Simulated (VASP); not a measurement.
A VASP calculation is set up with these files.

### INCAR
```
SYSTEM = KBr
PREC = Accurate
ENCUT = 400
EDIFF = 1E-6
NELM = 100
ALGO = Normal
LREAL = .FALSE.
LASPH = .TRUE.
ISMEAR = 0
SIGMA = 0.05
GGA = PE
LMAXMIX = 4
LWAVE = .FALSE.
LCHARG = .FALSE.
ISIF = 2
```

**KPOINTS**
```
Automatic mesh
0
Gamma
5 5 5
0 0 0
```

File POSCAR:
```
KBr
1
    0.0000000000     3.3660000000     3.3660000000
    3.3660000000     0.0000000000     3.3660000000
    3.3660000000     3.3660000000     0.0000000000
K Br
1 1
Cartesian
  0.0000000000   0.0000000000   0.0000000000
  0.5000000000   0.5000000000   0.5000000000
```

POTCAR, in this order: K_sv Br (PBE.64 set). Program: vasp_std.

The resulting files:

standard output:
```
 POSCAR found type information on POSCAR K Br
 POSCAR found :  2 types and       2 ions
 Reading from existing POTCAR
 Reading from existing POTCAR
 LDA part: xc-table for (Slater+PW92), standard interpolation

 -----------------------------------------------------------------------------
|                                                                             |
|           W    W    AA    RRRRR   N    N  II  N    N   GGGG   !!!           |
|           W    W   A  A   R    R  NN   N  II  NN   N  G    G  !!!           |
|           W    W  A    A  R    R  N N  N  II  N N  N  G       !!!           |
|           W WW W  AAAAAA  RRRRR   N  N N  II  N  N N  G  GGG   !            |
|           WW  WW  A    A  R   R   N   NN  II  N   NN  G    G                |
|           W    W  A    A  R    R  N    N  II  N    N   GGGG   !!!           |
|                                                                             |
|     The distance between some ions is very small. Please check the          |
|     nearest-neighbor list in the OUTCAR file.                               |
|     I HOPE YOU KNOW WHAT YOU ARE DOING!                                     |
|                                                                             |
 -----------------------------------------------------------------------------

 POSCAR, INCAR and KPOINTS ok, starting setup
 WAVECAR not read
 entering main loop
       N       E                     dE             d eps       ncg     rms          rms(c)
DAV:   1     0.239177478346E+03    0.23918E+03   -0.80048E+03   600   0.974E+02
DAV:   2     0.159860030493E+03   -0.79317E+02   -0.71619E+02   572   0.258E+02
DAV:   3     0.154207214697E+03   -0.56528E+01   -0.54420E+01   520   0.579E+01
DAV:   4     0.153904919726E+03   -0.30229E+00   -0.30067E+00   732   0.134E+01
DAV:   5     0.153900360712E+03   -0.45590E-02   -0.45580E-02   536   0.164E+00    0.730E+02
DAV:   6     0.163117064055E+03    0.92167E+01   -0.30887E+01   500   0.563E+01    0.438E+02
DAV:   7     0.163252669685E+03    0.13561E+00   -0.72812E+00   668   0.239E+01    0.166E+01
DAV:   8     0.163427254242E+03    0.17458E+00   -0.16229E+00   644   0.115E+01    0.304E+01
DAV:   9     0.163424667380E+03   -0.25869E-02   -0.47219E-01   488   0.626E+00    0.159E+01
DAV:  10     0.163468029053E+03    0.43362E-01   -0.84735E-02   480   0.238E+00    0.240E+00
DAV:  11     0.163468464128E+03    0.43508E-03   -0.13615E-02   640   0.845E-01    0.113E+00
DAV:  12     0.163469182687E+03    0.71856E-03   -0.10852E-03   564   0.293E-01    0.614E-01
DAV:  13     0.163469221255E+03    0.38567E-04   -0.32748E-04   704   0.139E-01    0.362E-01
DAV:  14     0.163469230338E+03    0.90835E-05   -0.35902E-05   576   0.702E-02    0.147E-01
DAV:  15     0.163469229932E+03   -0.40623E-06   -0.78625E-06   672   0.248E-02
   1 F= 0.16346923E+03 E0= 0.16347264E+03  d E =-.682842E-02
```

File OUTCAR:
```
------------------------ aborting loop because EDIFF is reached ----------------------------------------
  FORCE on cell =-STRESS in cart. coord.  units (eV):
  Direction    XX          YY          ZZ          XY          YZ          ZX
  --------------------------------------------------------------------------------------
  Total      186.6874444    186.6874444    186.6874444    188.6713310    188.6713310    188.6713310
  in kB     3921.5103206   3921.5103206   3921.5103206   3963.1833523   3963.1833523   3963.1833523
  external PRESSURE =    3921.5103206 kB  Pullay stress =       0.0000000 kB
  volume of cell :       76.27
      direct lattice vectors                 reciprocal lattice vectors
     0.000000000  3.366000000  3.366000000    -0.148544266  0.148544266  0.148544266
     3.366000000  0.000000000  3.366000000     0.148544266 -0.148544266  0.148544266
     3.366000000  3.366000000  0.000000000     0.148544266  0.148544266 -0.148544266
  FREE ENERGIE OF THE ION-ELECTRON SYSTEM (eV)
  ---------------------------------------------------
  free  energy   TOTEN  =       163.4692299319 eV

  energy  without entropy=      163.4760583488  energy(sigma->0) =      163.47264414
```
(Selected blocks of OUTCAR.)

**Question.** Read input and log: which fault does this run have?
(A) fractional coordinates stand under the word Cartesian
(B) the tetrahedron method needs a mesh, and KPOINTS holds a single point
(C) LSORBIT needs the non-collinear program vasp_ncl
(D) EDIFFG is positive, so the stop tests the energy change and not the forces

**Answer.** A, fractional coordinates stand under the word Cartesian. The run ends without an error. Against the sound run, the energy per atom (σ→0) goes up by 84.848 eV/atom; the pressure goes up by 392.29 GPa; the band gap decreases by 4.25 eV.

To mend it, correct POSCAR.
File POSCAR:
```
KBr
1
    0.0000000000     3.3660000000     3.3660000000
    3.3660000000     0.0000000000     3.3660000000
    3.3660000000     3.3660000000     0.0000000000
K Br
1 1
Direct
  0.0000000000   0.0000000000   0.0000000000
  0.5000000000   0.5000000000   0.5000000000
```
The mended run (PBE GGA, plane waves, VASP's PBE PAW potentials (set 64)) converges, and its OSZICAR ends with
```
   1 F= -.62230213E+01 E0= -.62230213E+01  d E =-.152950E-15
```

The compound is KBr in the rock salt structure. The cell was not relaxed at this level, atoms are displaced from their ideal sites.
